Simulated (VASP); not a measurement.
Method: PBE GGA, VASP's PBE PAW potentials (set 64) (plane waves; VASP).

VASP input:

**INCAR**
```
# general
SYSTEM  = Sc
PREC    = Accurate
ENCUT   = 300
LREAL   = F
LASPH   = T
NBANDS  = 27

# electronic loop
EDIFF   = 1E-6
NELM    = 100
ALGO    = Normal
LMAXMIX = 4

# smearing
ISMEAR  = 0
SIGMA   = 0.136

# functional
GGA     = PE

# spin
ISPIN   = 2

# ions
ISIF    = 2

# output
LWAVE   = F
LCHARG  = F
LORBIT  = 11
```

### POSCAR
```
Sc
1
    3.2935240000     0.0000000000     0.0000000000
   -1.6467620000     2.8522750000     0.0000000000
    0.0000000000     0.0000000000     5.3363030000
Sc
2
Direct
  0.3333330000   0.6666670000   0.2500000000
  0.6666670000   0.3333330000   0.7500000000
```

### KPOINTS
```
Automatic mesh
0
Gamma
15 15 8
0 0 0
```

POTCAR, in this order: Sc_sv (PBE.64 set). Program: vasp_std. The INCAR's line for the spin-polarised start is left out here.

The run wrote:

File OUTCAR:
```
 ion  position               nearest neighbor table
   1  0.333  0.667  0.250-   2 3.28   2 3.28   2 3.28   2 3.28   2 3.28   2 3.28
   2  0.667  0.333  0.750-   1 3.28   1 3.28   1 3.28   1 3.28   1 3.28   1 3.28
  LATTYP: Found a hexagonal cell.
 ALAT       =     3.2935240000
 C/A-ratio  =     1.6202411156
 Subroutine PRICEL returns:
 Original cell was already a primitive cell.
 Subroutine GETGRP returns: Found 24 space group operations
The static configuration has the point symmetry D_3d.
 The point group associated with its full space group is D_6h.
The dynamic configuration has the point symmetry D_3d.
The overall configuration has the point symmetry D_3d.
 Subroutine INISYM returns: Found 24 space group operations
 Subroutine IBZKPT returns following result:
 Found    135 irreducible k-points:

 Following reciprocal coordinates:
            Coordinates               Weight
  0.000000  0.000000  0.000000      1.000000
  0.066667  0.000000  0.000000      6.000000
  0.133333  0.000000  0.000000      6.000000
  0.200000  0.000000  0.000000      6.000000
  0.266667  0.000000  0.000000      6.000000
  0.333333  0.000000  0.000000      6.000000
  0.400000  0.000000  0.000000      6.000000
  0.466667  0.000000  0.000000      6.000000
  0.066667  0.066667  0.000000      6.000000
  0.133333  0.066667  0.000000     12.000000
  0.200000  0.066667  0.000000     12.000000
  0.266667  0.066667  0.000000     12.000000
  0.333333  0.066667  0.000000     12.000000
  0.400000  0.066667  0.000000     12.000000
  0.466667  0.066667  0.000000      6.000000
  0.133333  0.133333  0.000000      6.000000
  0.200000  0.133333  0.000000     12.000000
  0.266667  0.133333  0.000000     12.000000
  0.333333  0.133333  0.000000     12.000000
  0.400000  0.133333  0.000000     12.000000
  0.200000  0.200000  0.000000      6.000000
  0.266667  0.200000  0.000000     12.000000
  0.333333  0.200000  0.000000     12.000000
  0.400000  0.200000  0.000000      6.000000
  0.266667  0.266667  0.000000      6.000000
  0.333333  0.266667  0.000000     12.000000
  0.333333  0.333333  0.000000      2.000000
  0.000000  0.000000  0.125000      2.000000
  0.066667  0.000000  0.125000     12.000000
  0.133333  0.000000  0.125000     12.000000
  0.200000  0.000000  0.125000     12.000000
  0.266667  0.000000  0.125000     12.000000
  0.333333  0.000000  0.125000     12.000000
  0.400000  0.000000  0.125000     12.000000
  0.466667  0.000000  0.125000     12.000000
  0.066667  0.066667  0.125000     12.000000
  0.133333  0.066667  0.125000     24.000000
  0.200000  0.066667  0.125000     24.000000
  0.266667  0.066667  0.125000     24.000000
  0.333333  0.066667  0.125000     24.000000
   k-points           NKPTS =    135   k-points in BZ     NKDIM =    135   number of bands    NBANDS=     27
   number of dos      NEDOS =    301   number of ions     NIONS =      2
   total plane-waves  NPLWV =  12000
   dimension x,y,z NGX =    20 NGY =   20 NGZ =   30
   dimension x,y,z NGXF=    40 NGYF=   40 NGZF=   60
   ions per type =               2
   PREC   = accura    normal or accurate (medium, high low for compatibility)
   ISTART =      0    job   : 0-new  1-cont  2-samecut
   ICHARG =      2    charge: 1-file 2-atom 10-const
   ISPIN  =      2    spin polarized calculation?
   LNONCOLLINEAR =      F non collinear calculations
   LSORBIT =      F    spin-orbit coupling
   INIWAV =      1    electr: 0-lowe 1-rand  2-diag
   ENCUT  =  300.0 eV  22.05 Ry    4.70 a.u.   4.65  4.65  7.54*2*pi/ulx,y,z
   NELM   =    100;   NELMIN=  2; NELMDL= -5     # of ELM steps
   EDIFF  = 0.1E-05   stopping-criterion for ELM
...
```

File OSZICAR:
```
       N       E                     dE             d eps       ncg     rms          rms(c)
DAV:   1     0.197663846508E+03    0.19766E+03   -0.83306E+03 15212   0.575E+02
DAV:   2    -0.798961768123E+01   -0.20565E+03   -0.20069E+03 14607   0.271E+02
DAV:   3    -0.135094023773E+02   -0.55198E+01   -0.54240E+01 17431   0.558E+01
DAV:   4    -0.136266895971E+02   -0.11729E+00   -0.11719E+00 21283   0.863E+00
DAV:   5    -0.136278484548E+02   -0.11589E-02   -0.11588E-02 19323   0.785E-01    0.958E+00
DAV:   6    -0.126273252519E+02    0.10005E+01   -0.15883E+00 19924   0.118E+01    0.321E+00
DAV:   7    -0.125049898123E+02    0.12234E+00   -0.29725E-01 21028   0.459E+00    0.151E+00
DAV:   8    -0.125045817322E+02    0.40808E-03   -0.39619E-02 19696   0.118E+00    0.725E-01
DAV:   9    -0.125027191528E+02    0.18626E-02   -0.62267E-03 16746   0.415E-01    0.400E-01
DAV:  10    -0.125030379381E+02   -0.31879E-03   -0.50285E-03 17825   0.351E-01    0.923E-02
DAV:  11    -0.125036174725E+02   -0.57953E-03   -0.70052E-04 19106   0.135E-01    0.624E-02
DAV:  12    -0.125041161950E+02   -0.49872E-03   -0.12480E-03 18795   0.119E-01    0.261E-02
DAV:  13    -0.125042011985E+02   -0.85003E-04   -0.13269E-04 19847   0.397E-02    0.198E-02
DAV:  14    -0.125042479539E+02   -0.46755E-04   -0.75538E-05 17769   0.260E-02    0.149E-02
DAV:  15    -0.125042955318E+02   -0.47578E-04   -0.26351E-04 18762   0.488E-02    0.591E-03
DAV:  16    -0.125043029983E+02   -0.74665E-05   -0.25364E-05 17257   0.182E-02    0.206E-03
DAV:  17    -0.125043043384E+02   -0.13401E-05   -0.24680E-06 13337   0.812E-03    0.115E-03
DAV:  18    -0.125043044884E+02   -0.15006E-06   -0.36764E-07  8150   0.462E-03
   1 F= -.12504304E+02 E0= -.12486904E+02  d E =-.348011E-01  mag=     0.7317
```

OUTCAR:
```
------------------------ aborting loop because EDIFF is reached ----------------------------------------
  FORCE on cell =-STRESS in cart. coord.  units (eV):
  Direction    XX          YY          ZZ          XY          YZ          ZX
  --------------------------------------------------------------------------------------
  Total       -0.1318829     -0.1318828     -0.7572447      0.0000000     -0.0000000      0.0000000
  in kB       -4.2150839     -4.2150825    -24.2021579      0.0000000     -0.0000000      0.0000000
  external PRESSURE =     -10.8774414 kB  Pullay stress =       0.0000000 kB
  volume of cell :       50.13
      direct lattice vectors                 reciprocal lattice vectors
     3.293524000  0.000000000  0.000000000     0.303626146  0.175298665  0.000000000
    -1.646762000  2.852275000  0.000000000     0.000000000  0.350597330  0.000000000
     0.000000000  0.000000000  5.336303000     0.000000000  0.000000000  0.187395656
 POSITION                                       TOTAL-FORCE (eV/Angst)
 -----------------------------------------------------------------------------------
     -0.00000      1.90152      1.33408        -0.000000      0.000000      0.000000
      1.64676      0.95076      4.00223         0.000000     -0.000000      0.000000
 -----------------------------------------------------------------------------------
    total drift:                               -0.001521      0.000878     -0.000439
  FREE ENERGIE OF THE ION-ELECTRON SYSTEM (eV)
  ---------------------------------------------------
  free  energy   TOTEN  =       -12.5043044884 eV

  energy  without entropy=      -12.4695033596  energy(sigma->0) =      -12.48690392

 total charge

# of ion       s       p       d       tot
------------------------------------------
    1        2.271   6.103   0.983   9.357
    2        2.271   6.103   0.983   9.357
--------------------------------------------------
tot          4.542  12.205   1.967  18.714

 magnetization (x)

# of ion       s       p       d       tot
------------------------------------------
    1        0.002   0.032   0.167   0.200
    2        0.002   0.032   0.167   0.200
--------------------------------------------------
tot          0.004   0.063   0.333   0.400
```
(Selected blocks of OUTCAR.)

At this cut-off the stress carries a Pulay error, which pulls relaxed volumes low. The run starts ferromagnetic, with 1 μB on each atom, and keeps a moment of 0.73 μB per cell. Real hcp scandium is paramagnetic, without ordered moments, so this moment belongs to PBE in this unrelaxed cell and not to the metal. No non-magnetic run is shown for comparison.

The structure is hcp Sc from a computed database's entry, with the cell scaled, so the stress and the moment are not those of the equilibrium cell; how it stands against other phases isn't given here. The cell was not relaxed at this level. The run is one of a series of settings (NBANDS = 27 against the base run), some of them coarse on purpose.
